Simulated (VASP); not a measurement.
```xyz
2
Lattice="0.0000 3.5064 3.5064 3.5064 0.0000 3.5064 3.5064 3.5064 0.0000" Properties=species:S:1:pos:R:3 pbc="T T T"
Ba     0.0000     0.0000     0.0000
Te     3.5064     3.5064     3.5064
```

Calculation: AM05 GGA, VASP's PBE PAW potentials (set 64) (plane waves; VASP). Run with 520 eV cut-off, 7×7×7 Γ-centred mesh, tetrahedra with Blöchl corrections, potentials Ba_sv Te.

Unless said otherwise, spin-orbit coupling is left out, though it shifts the bands of the heavy elements here.

Task: Tabulate the total density of states (states/eV per cell) against energy (eV; zero at the valence-band maximum or, without a gap, the Fermi level).

Result: 
(E (eV), DOS (states/eV)): (-9.91, 0.00); (-9.48, 0.17); (-9.15, 6.04); (-8.72, 0.00); (-8.39, 0.00); (-7.96, 0.00); (-7.64, 0.00); (-7.20, 0.00); (-6.88, 0.00); (-6.45, 0.00); (-6.12, 0.00); (-5.69, 0.00); (-5.36, 0.00); (-4.93, 0.00); (-4.50, 0.00); (-4.17, 0.00); (-3.74, 0.00); (-3.41, 0.00); (-2.98, 0.00); (-2.66, 0.00); (-2.22, 0.01); (-1.90, 1.42); (-1.47, 2.49); (-1.14, 0.82); (-0.71, 4.62); (-0.38, 1.51); (0.05, 0.00); (0.48, 0.00); (0.81, 0.00); (1.24, 0.00); (1.57, 0.01); (2.00, 0.42); (2.32, 0.66); (2.76, 1.28); (3.08, 1.80); (3.51, 1.59); (3.84, 1.73); (4.27, 3.22); (4.60, 4.29); (5.03, 2.94)
Only four empty bands were computed, so the density towards the upper end of the table may be too low. The points only sample the curve and can miss narrow peaks between them.
Within 2 eV below the valence-band maximum the largest weight inside VASP's projection spheres is Te p.

The compound is BaTe in the rock salt structure. It was relaxed first.
